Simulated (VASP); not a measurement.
```yaml
crystal:
  lattice:
    - [-1.55246, 1.53659, 1.51715]
    - [1.55246, -1.53659, 1.51715]
    - [1.55246, 1.53659, -1.51715]
  atoms:
    - { symbol: V, position: [0.00000, 0.00000, 0.00000] }
```

The base run (VASP): PBE GGA, plane waves, VASP's PBE PAW potentials (set 64). Numerical set-up: 400 eV cut-off, 15×15×15 Γ-centred mesh, first-order Methfessel-Paxton smearing of 0.10 eV, potentials V_sv.

One setting is varied; ΔE counts from the most expensive setting. The base run took about 20 core-seconds. The timings are rough (shared machines, no repeats); factors under 2 mean little.

Pressures at a finite cut-off, here 400 eV, hold a Pulay part, which wasn't tested here.

```tsv
setting	cost over the base run	electronic steps	ΔE (meV/atom)	pressure (GPa)
KGAMMA = .TRUE., KSPACING = 0.8, KPOINTS file removed	about 1/9	11	-96.8	-13.88
KGAMMA = .TRUE., KSPACING = 0.4, KPOINTS file removed	about 1/4	11	-6.4	-13.70
KGAMMA = .FALSE., KSPACING = 0.25, KPOINTS file removed	within a factor of 2	11	-7.9	-12.93
KGAMMA = .FALSE., KSPACING = 0.2, KPOINTS file removed	within a factor of 2	11	-1.8	-12.99
base run	reference	11	-1.8	-12.99
KGAMMA = .TRUE., KSPACING = 0.16, KPOINTS file removed	about 6 times	11	0.0	-12.84
```

Left out are runs that failed, have no time on record or changed the cell.

The compound is V in the bcc structure. The cell was not relaxed at this level, it is distorted from the ideal structure.
